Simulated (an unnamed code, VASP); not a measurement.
**Ca (Ca wire along [110], 4 atoms a period) in two plane-wave programs**

Aim: how closely do two programs agree when they are given the same cell, functional and k mesh? Of the first pair: The structure shown is the start of the unnamed-code relaxation below; VASP solves that cell, so the two are compared at the walk's first step.

Method: plane waves, with VASP 6.6.1 beside it; PBE, in the unnamed code.

### 1. The starting structure

The cell holds 4 atoms: 4 Ca. Cell: a = 12.300 Å, b = 10.689 Å, c = 3.889 Å, α = 90.0°, β = 90.0°, γ = 90.0°. Vacuum lies along a and b. The structure's axis is c.

Structure file:

```cif
data_structure
_symmetry_space_group_name_H-M 'P 1'
_symmetry_Int_Tables_number 1
_cell_length_a 12.3000
_cell_length_b 10.6890
_cell_length_c 3.8891
_cell_angle_alpha 90.000
_cell_angle_beta 90.000
_cell_angle_gamma 90.000
_cell_volume 511.32
loop_
_atom_site_label
_atom_site_type_symbol
_atom_site_fract_x
_atom_site_fract_y
_atom_site_fract_z
_atom_site_occupancy
Ca1 Ca 0.27642 0.50000 0.00000 1
Ca2 Ca 0.72358 0.50000 0.00000 1
Ca3 Ca 0.50000 0.31808 0.50000 1
Ca4 Ca 0.50000 0.68192 0.50000 1
```

### 2. The unnamed code: relaxation, PBE

The unnamed code runs on its default PAW (the set named soft_2) files.

The two programs are compared at the cell with which this relaxation starts, whose forces are those of its first step.

The input, input.yaml:

```yaml
crystal:
  lattice:
    - [12.3, 0.0, 0.0]
    - [0.0, 10.689, 0.0]
    - [0.0, 0.0, 3.8890872965]
  atoms:
    - { symbol: Ca, position: [0.276422764, 0.500004083, 0.0] }
    - { symbol: Ca, position: [0.723577236, 0.500004083, 0.0] }
    - { symbol: Ca, position: [0.5, 0.318084012, 0.5] }
    - { symbol: Ca, position: [0.5, 0.681924155, 0.5] }
kpoints:
  mp_grid: { grid: [1, 1, 21] }
scf:
  occupations: { method: fermi_dirac, width: 0.05 }
hamiltonian:
  xc: pbe
relax:
  cell: { fix: [a, b, alpha, beta, gamma] }
  max_steps: 60
```

The run is started by

```
$ dft run input.yaml --threads 8 --pin off --max-ram 16384MiB --backend cpu --events-out ev --progress --plain --runs-dir out
```

Numbers of over 12 decimals in the logs are rounded to 6 here.

The log of the run:

```text
Engine: dft, x86_64-unknown-linux-gnu
Pseudopotentials: kind: paw
Pseudopotential: Ca, paw, valence charge 10, recommended cutoff 420 eV (normal), Ca.paw
Functional definition: PBE
  parameter kappa = 0.804
  parameter beta = 0.066725
  exchange = pbe_x(kappa = kappa, mu = beta*pi^2/3)
  correlation = pbe_c(beta = beta)
Crystal: 4 atoms, lattice volume = 511.317 Å³
Basis set: ecut = 420 eV, 10043 PW (Γ), exchange–correlation on 180×144×54 points (8 copies of the dense FFT grid, shifted against one another)
Bands: 24, of which v1, the nominal top of the filled ones, is band 20 counted from 1 (19 counted from 0)
Symmetry: 8 space group operations
Space group: Pmmm (ITA 47), of the structure as read, at distance tolerance 8.0e-5 Å
k-points: 11 of 21
Non-local potential: Ca, projectors of the file, l = 0: 3, l = 1: 2, l = 2: 2
PAW form: soft (Blöchl's): semilocal exchange-correlation on the pseudo side does not see the compensation charge
PAW one-centre angular grid: Ca, 110 points (default); XC on 64 Gauss nodes
Initial density: superposition of atomic densities (neutral atoms: chi_scale 0, normalization atom), corrected by the library's trained network
Initial wavefunctions: pseudopotential atomic-orbital guess
Functional: x = pbe(κ = 0.804, μ = 0.219515), c = pbe(β = 0.066725)
SCF iter   1: F=—  HF=-7264.594991 eV  |F-HF|=—  |Δ(HF+E_count)|=         —  Δρ=1.55e-3  dr2=1.28e-1  ethr=1.77e-3  ⟨swp⟩=11.8  Hψ=1636  notcnv=0
preconditioner: auto → LDOS  [metal: Δε(μ)=0.027 eV  Ē_g=1.641 eV  σ=0.050 eV  W_gap=0.13  n_scr=42 (ndim 8)  ℏωp=4.6 eV  f_vac=0.455  D(μ)=6.30/eV (n_scr^D=20)  β→1.0]
SCF iter   2: F=—  HF=-7264.588279 eV  |F-HF|=—  |Δ(HF+E_count)|=   6.71e-3  Δρ=7.98e-4  dr2=1.11e-2  ethr=3.21e-4  ⟨swp⟩=3.1  Hψ=441  notcnv=0
SCF iter   3: F=—  HF=-7264.591458 eV  |F-HF|=—  |Δ(HF+E_count)|=   3.18e-3  Δρ=6.07e-4  dr2=6.12e-3  ethr=2.77e-5  ⟨swp⟩=2.4  Hψ=488  notcnv=0
SCF iter   4: F=—  HF=-7264.591862 eV  |F-HF|=—  |Δ(HF+E_count)|=   4.04e-4  Δρ=3.05e-4  dr2=1.16e-3  ethr=1.53e-5  ⟨swp⟩=2.0  Hψ=443  notcnv=0
SCF iter   5: F=—  HF=-7264.592308 eV  |F-HF|=—  |Δ(HF+E_count)|=   4.46e-4  Δρ=7.46e-5  dr2=1.81e-4  ethr=2.91e-6  ⟨swp⟩=2.4  Hψ=454  notcnv=0
SCF iter   6: F=—  HF=-7264.592429 eV  |F-HF|=—  |Δ(HF+E_count)|=   1.20e-4  Δρ=3.74e-5  dr2=1.09e-5  ethr=4.53e-7  ⟨swp⟩=2.7  Hψ=340  notcnv=0
SCF iter   7: F=—  HF=-7264.592432 eV  |F-HF|=—  |Δ(HF+E_count)|=   3.80e-6  Δρ=1.37e-5  dr2=2.45e-6  ethr=2.73e-8  ⟨swp⟩=2.7  Hψ=409  notcnv=0
SCF iter   8: F=—  HF=-7264.592433 eV  |F-HF|=—  |Δ(HF+E_count)|=   1.05e-6  Δρ=6.39e-6  dr2=3.62e-7  ethr=6.13e-9  ⟨swp⟩=2.3  Hψ=388  notcnv=0
SCF iter   9: F=-7264.592434 eV  HF=-7264.592433 eV  |F-HF|=2.92e-8  |Δ(HF+E_count)|=   7.08e-8  Δρ=1.78e-6  dr2=4.56e-8  ethr=2.50e-10  ⟨swp⟩=6.1  Hψ=972  notcnv=0
SCF 1 converged in 9 iterations: F = -7264.592434 eV  dr2 = 4.56e-8
  greatest PAW one-centre occupation: 0.996 electrons in one spin orbital (limit 2), on the Ca atom at site 1 (counted from 0), in its partial waves of l = 0
relax step   1: F+E_penalty+E_count = -7264.59243352 eV  Δ(F+E_penalty+E_count) = +0.000e0 eV  max|allowed force component| = 1.899e-1 eV/Å  Δτ_max = 0.0000 Å  P = -0.302 GPa  Ω = 511.317 Å³  fix = [a, b, alpha, beta, gamma]  reactions: a -0.479, b -0.312 GPa  (9 SCF iters, dr2 threshold 1.00e-7 eV, accepted)
[...]
relax step   2: F+E_penalty+E_count = -7264.60875484 eV  Δ(F+E_penalty+E_count) = -1.632e-2 eV  max|allowed force component| = 1.262e-1 eV/Å  Δτ_max = 0.0449 Å  P = -0.223 GPa  Ω = 510.960 Å³  energy of the carried Pulay correction = +4.844e-6 eV  fix = [a, b, alpha, beta, gamma]  reactions: a -0.398, b -0.207 GPa  (7 SCF iters, dr2 threshold 4.00e-7 eV, accepted)
[...]
relax step   3: F+E_penalty+E_count = -7264.61870125 eV  Δ(F+E_penalty+E_count) = -9.946e-3 eV  max|allowed force component| = 3.634e-2 eV/Å  Δτ_max = 0.1010 Å  P = -0.069 GPa  Ω = 510.635 Å³  energy of the carried Pulay correction = +9.246e-6 eV  fix = [a, b, alpha, beta, gamma]  reactions: a -0.267, b +0.040 GPa  (8 SCF iters, dr2 threshold 4.00e-7 eV, accepted)
[...]
relax step   4: F+E_penalty+E_count = -7264.61940443 eV  Δ(F+E_penalty+E_count) = -7.032e-4 eV  max|allowed force component| = 4.628e-3 eV/Å  Δτ_max = 0.0226 Å  P = -0.105 GPa  Ω = 510.765 Å³  energy of the carried Pulay correction = +7.488e-6 eV  fix = [a, b, alpha, beta, gamma]  reactions: a -0.297, b -0.019 GPa  (8 SCF iters, dr2 threshold 8.26e-8 eV, accepted)
[...]
relax step   5: F+E_penalty+E_count = -7264.61939628 eV  Δ(F+E_penalty+E_count) = +8.148e-6 eV  max|allowed force component| = 4.659e-3 eV/Å  Δτ_max = 0.0000 Å  P = -0.106 GPa  Ω = 510.765 Å³  fix = [a, b, alpha, beta, gamma]  reactions: a -0.297, b -0.019 GPa  stress off target by 6.15e-4 GPa on what of the cell is left free  SCF on the basis re-selected at this cell (its energy is not comparable with the rows above)  (7 SCF iters)
basis re-selected at this cell: Δ(F+E_penalty+E_count) = +8.148e-6 eV, ΔP = -0.000 GPa vs the last step (what re-selecting the basis moved, of the pressure what is left beyond the Pulay correction that the steps carried, after the strain that the cell walked since its last selection, with what the two solves' SCF thresholds leave and, on support functions, any second-order correction that the steps lacked; it is no m [...]
SCF converged after 7 iterations
Free energy (F): -7264.619396 eV
Harris-Foulkes:  -7264.619396 eV  (|F-HF|=1.09e-11)
Internal energy: -7264.566703 eV  (E = F + TS)
E sigma→0 (E₀):  -7264.593050 eV
Entropy (-TS):   -0.052693 eV (-13.173 meV/atom)
Fermi energy:    -0.012724 eV
--- Per-component energies (eV) ---
  E_band       = -920.944763
  E_kinetic    = 1097.537885
  E_local      = -6992.637838  (includes V_loc(G=0)·N_el)
  E_nonlocal   = 254.962065
  E_hartree    = 2824.833162
  E_xc         = -539.931278
  E_vxc        = -672.656173  (∫ρ·V_xc dr)
  E_paw        = -3432.818744  (= ΣΔE_a)
  E_vpaw       = -257.816794  (= ΣTr[D̂ρ^β])
  E_aug_tail   = -0.000024  (compensation charges beyond the density's cutoff)
  E_ewald      = -476.511930
  E_smearing   = -0.052693  (= −TS)
  E_closure    = 0.000000  (closes the sum)
  Σ components = -7264.619396   (vs F -7264.619396, Δ=0.00e0)
--- Forces (eV/Å), atoms counted from 1 ---
  atom   1  Ca     0.00025666     0.00000000    -0.00000000
  atom   2  Ca    -0.00025666    -0.00000000     0.00000000
  atom   3  Ca    -0.00000000     0.00465923    -0.00000000
  atom   4  Ca     0.00000000    -0.00465923     0.00000000
  max |Σ_I F_I| component: 0.00e0 eV/Å
--- Stress (GPa, compression-positive) ---
       -0.296762       0.000000       0.000000
        0.000000      -0.019298       0.000000
        0.000000       0.000000      -0.000615
  P = ⅓ Tr σ = -0.1056 GPa (-1.056 kbar)
--- Relaxed structure (4 steps of the walk, 4 accepted, 1 SCFs on fresh bases) ---
  F+E_penalty+E_count = -7264.61939628 eV   max|allowed force component| = 4.659e-3 eV/Å   (the final SCF, on the basis selected at the relaxed cell)
  cell:  # Å, volume = 510.7648 Å³
    - [12.3, 0, 0]
    - [0, 10.689, 0]
    - [0, 0, 3.884891]
  atoms:
    - { symbol: Ca, position: [0.277227, 0.500000, 0] }
    - { symbol: Ca, position: [0.722773, 0.500000, 0] }
    - { symbol: Ca, position: [0.5, 0.329611, 0.5] }
    - { symbol: Ca, position: [0.5, 0.670389, 0.5] }
```

Wall time 5.6 s (8 threads of Intel Xeon Platinum 8375C at 2.90GHz (Ice Lake), shared host); peak memory 1.1 GiB.

### 3. VASP: single point, PBE, start cell, pair 1

The same cell, functional, mesh and smearing now go to VASP, with its own data sets.

Lines of VASP's logs that name or quote its potential files are left out.

The input, INCAR:

```
SYSTEM = Ca
PREC = Accurate
ENCUT = 400
EDIFF = 1E-06
NELM = 120
ISMEAR = -1
SIGMA = 0.05
LREAL = .FALSE.
ALGO = Normal
GGA = PE
NBANDS = 26
LORBIT = 11
LWAVE = .FALSE.
LCHARG = .FALSE.
ISIF = 2
LASPH = .TRUE.
GGA_COMPAT = .FALSE.
```

The input, POSCAR:

```
Ca
1.0
   12.3000000000      0.0000000000      0.0000000000
    0.0000000000     10.6890000000      0.0000000000
    0.0000000000      0.0000000000      3.8890870000
Ca
4
Direct
    0.2764227642      0.5000000000      0.0000000000
    0.7235772358      0.5000000000      0.0000000000
    0.5000000000      0.3180798952      0.5000001286
    0.5000000000      0.6819201048      0.5000001286
```

The input, KPOINTS:

```
Automatic mesh
0
Gamma
1 1 21
0 0 0
```

PAW data sets: Ca_sv (PBE family, release 64).

The run is started by

```
$ mpirun -np 1 vasp_std
```

The log of the run:

```text
[banner, memory and clock lines left out]
running    1 mpi-ranks, on    1 nodes
 distrk:  each k-point on    1 cores,    1 groups
 distr:  one band on    1 cores,    1 groups

 POSCAR found type information on POSCAR Ca
 POSCAR found :  1 types and       4 ions
 LDA part: xc-table for (Slater+PW92), standard interpolation
 POSCAR, INCAR and KPOINTS ok, starting setup
 FFT: planning ... GRIDC
 FFT: planning ... GRID_SOFT
 FFT: planning ... GRID
 WAVECAR not read
 entering main loop
       N       E                     dE             d eps       ncg     rms          rms(c)
DAV:   1     0.217624734082E+03    0.21762E+03   -0.18019E+04   884   0.969E+02
DAV:   2     0.144604084772E+02   -0.20316E+03   -0.20191E+03   666   0.291E+02
DAV:   3    -0.391538268260E+01   -0.18376E+02   -0.18236E+02   938   0.477E+01
DAV:   4    -0.629347360555E+01   -0.23781E+01   -0.23661E+01   984   0.192E+01
DAV:   5    -0.642803336784E+01   -0.13456E+00   -0.13426E+00   912   0.396E+00    0.492E+00
DAV:   6    -0.502066394687E+01    0.14074E+01   -0.40467E+00   760   0.685E+00    0.264E+00
DAV:   7    -0.487365531583E+01    0.14701E+00   -0.18015E+00   792   0.318E+00    0.893E-01
DAV:   8    -0.487940470380E+01   -0.57494E-02   -0.26388E-01   698   0.243E+00    0.335E-01
DAV:   9    -0.487391706665E+01    0.54876E-02   -0.46905E-02   880   0.771E-01    0.136E-01
DAV:  10    -0.487510564059E+01   -0.11886E-02   -0.65465E-03   792   0.436E-01    0.717E-02
DAV:  11    -0.487638210409E+01   -0.12765E-02   -0.16388E-03   728   0.171E-01    0.449E-02
DAV:  12    -0.487713018464E+01   -0.74808E-03   -0.31186E-03   744   0.117E-01    0.340E-02
DAV:  13    -0.487794065078E+01   -0.81047E-03   -0.48821E-04   672   0.651E-02    0.170E-02
DAV:  14    -0.487842765896E+01   -0.48701E-03   -0.22120E-04   664   0.538E-02    0.803E-03
DAV:  15    -0.487857921118E+01   -0.15155E-03   -0.72549E-05   584   0.198E-02    0.450E-03
DAV:  16    -0.487860386936E+01   -0.24658E-04   -0.17151E-05   528   0.947E-03    0.150E-03
DAV:  17    -0.487860572303E+01   -0.18537E-05   -0.31527E-06   560   0.413E-03    0.901E-04
DAV:  18    -0.487860602232E+01   -0.29929E-06   -0.74298E-07   504   0.232E-03
   1 F= -.48786060E+01 E0= -.48533137E+01  d E =-.505846E-01
```

[end of part 1 of 2]

[Lines on the potential files, build, host, timing and source positions are cut from VASP's logs without a mark.]

[Logs are printed without paths, hosts, clocks, repeated set-up lines and the standing remarks that a program may print on its own settings, such as how far it seeks lower states.]

[Hosts, paths, dates, database ids (printed as entryN), source tags and the programs' standing remarks are cut or masked in the printed files.]

[VASP runs that did not converge can be left out without a line of their own.]
